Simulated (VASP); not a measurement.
All values below come from PBE GGA, VASP's PBE PAW potentials (set 64) (plane waves; VASP).

VASP ran on this input.

File POSCAR:
```
Hf(001) slab
1.0
  3.2008951916   0.0000000000   0.0000000000
 -1.6004475958   2.7720565126   0.0000000000
  0.0000000000   0.0000000000  25.1419079052
Hf
4
direct
  0.6666670000   0.3333330000   0.4470161513
  0.3333330000   0.6666670000   0.3534091199
  0.6666670000   0.3333330000   0.6465908801
  0.3333330000   0.6666670000   0.5529838487
```

**KPOINTS**
```
Automatic mesh
0
Gamma
10 10 1
0 0 0
```

**INCAR**
```
SYSTEM = Hf(001) slab
PREC = Normal; ENCUT = 400; LREAL = .False.
LASPH = .True.
EDIFF = 1E-6; NELM = 100; NELMIN = 4
ALGO = Normal; LMAXMIX = 6
ISMEAR = 1; SIGMA = 0.1
GGA = PE
LWAVE = .False.; LCHARG = .False.; LORBIT = 11
LVHAR = .True.
DIPOL = 0.5 0.5 0.5
LDIPOL = .True.; IDIPOL = 3
```

POTCAR, in this order: Hf_pv (PBE.64 set). Program: vasp_std. Read from the step before: WAVECAR.

The resulting files:

### OSZICAR
```
       N       E                     dE             d eps       ncg     rms          rms(c)
DAV:   1    -0.378442159896E+02   -0.37844E+02   -0.31266E-01   944   0.178E+00    0.325E+00
DAV:   2    -0.380525370216E+02   -0.20832E+00   -0.35183E+00   928   0.533E+00    0.959E+00
DAV:   3    -0.378055549386E+02    0.24698E+00   -0.17989E+00   992   0.483E+00    0.937E-01
DAV:   4    -0.378094544437E+02   -0.38995E-02   -0.33203E-02   888   0.724E-01    0.640E-01
DAV:   5    -0.378092379761E+02    0.21647E-03   -0.38803E-03  1000   0.196E-01    0.388E-01
DAV:   6    -0.378093101601E+02   -0.72184E-04   -0.40796E-04   880   0.595E-02    0.343E-01
DAV:   7    -0.378092101005E+02    0.10006E-03   -0.44308E-04   936   0.806E-02    0.172E-01
DAV:   8    -0.378091902819E+02    0.19819E-04   -0.17966E-04   968   0.469E-02    0.678E-02
DAV:   9    -0.378091932511E+02   -0.29692E-05   -0.29651E-05   960   0.210E-02    0.249E-02
DAV:  10    -0.378091960959E+02   -0.28447E-05   -0.33967E-06   656   0.565E-03    0.138E-02
DAV:  11    -0.378092018079E+02   -0.57121E-05   -0.21865E-06   632   0.491E-03    0.405E-03
DAV:  12    -0.378092085355E+02   -0.67276E-05   -0.44856E-07   552   0.321E-03    0.470E-03
DAV:  13    -0.378092133341E+02   -0.47986E-05   -0.20414E-07   504   0.172E-03    0.626E-03
DAV:  14    -0.378092156323E+02   -0.22982E-05   -0.11225E-07   488   0.160E-03    0.408E-03
DAV:  15    -0.378092181490E+02   -0.25166E-05   -0.13425E-07   472   0.150E-03    0.170E-03
DAV:  16    -0.378092196824E+02   -0.15334E-05   -0.31820E-08   432   0.772E-04    0.637E-04
DAV:  17    -0.378092215026E+02   -0.18202E-05   -0.48196E-08   448   0.701E-04    0.457E-04
DAV:  18    -0.378092217725E+02   -0.26991E-06   -0.82874E-09   432   0.405E-04
   1 F= -.37809222E+02 E0= -.37810408E+02  d E =0.355914E-02
```

OUTCAR:
```
------------------------ aborting loop because EDIFF is reached ----------------------------------------
  FORCE on cell =-STRESS in cart. coord.  units (eV):
  Direction    XX          YY          ZZ          XY          YZ          ZX
  --------------------------------------------------------------------------------------
  Total       -0.8734416     -0.8734416     -0.0739900     -0.0000000      0.0000000     -0.0000000
  in kB       -6.2729624     -6.2729623     -0.5313883     -0.0000000      0.0000000     -0.0000000
  external PRESSURE =      -4.3591043 kB  Pullay stress =       0.0000000 kB
  volume of cell :      223.09
      direct lattice vectors                 reciprocal lattice vectors
     3.200895192  0.000000000  0.000000000     0.312412603  0.180371503  0.000000000
    -1.600447596  2.772056513  0.000000000     0.000000000  0.360743006  0.000000000
     0.000000000  0.000000000 25.141907905     0.000000000  0.000000000  0.039774229
 POSITION                                       TOTAL-FORCE (eV/Angst)
 -----------------------------------------------------------------------------------
      1.60045      0.92402     11.23884         0.000000     -0.000000     -0.039179
     -0.00000      1.84804      8.88538        -0.000000     -0.000000      0.018004
      1.60045      0.92402     16.25653        -0.000000      0.000000     -0.018004
     -0.00000      1.84804     13.90307         0.000000      0.000000      0.039179
 -----------------------------------------------------------------------------------
    total drift:                                0.000000     -0.000000      0.000000
  FREE ENERGIE OF THE ION-ELECTRON SYSTEM (eV)
  ---------------------------------------------------
  free  energy   TOTEN  =       -37.8092217725 eV

  energy  without entropy=      -37.8127809114  energy(sigma->0) =      -37.81040815

 total charge

# of ion       s       p       d       tot
------------------------------------------
    1        0.399   6.399   1.556   8.354
    2        0.423   6.276   1.536   8.234
    3        0.423   6.276   1.536   8.234
    4        0.399   6.399   1.556   8.354
--------------------------------------------------
tot          1.645  25.349   6.183  33.178
```
(Selected blocks of OUTCAR.)

The cell is a thin slab with vacuum, built from Hf (hcp): (001) face.
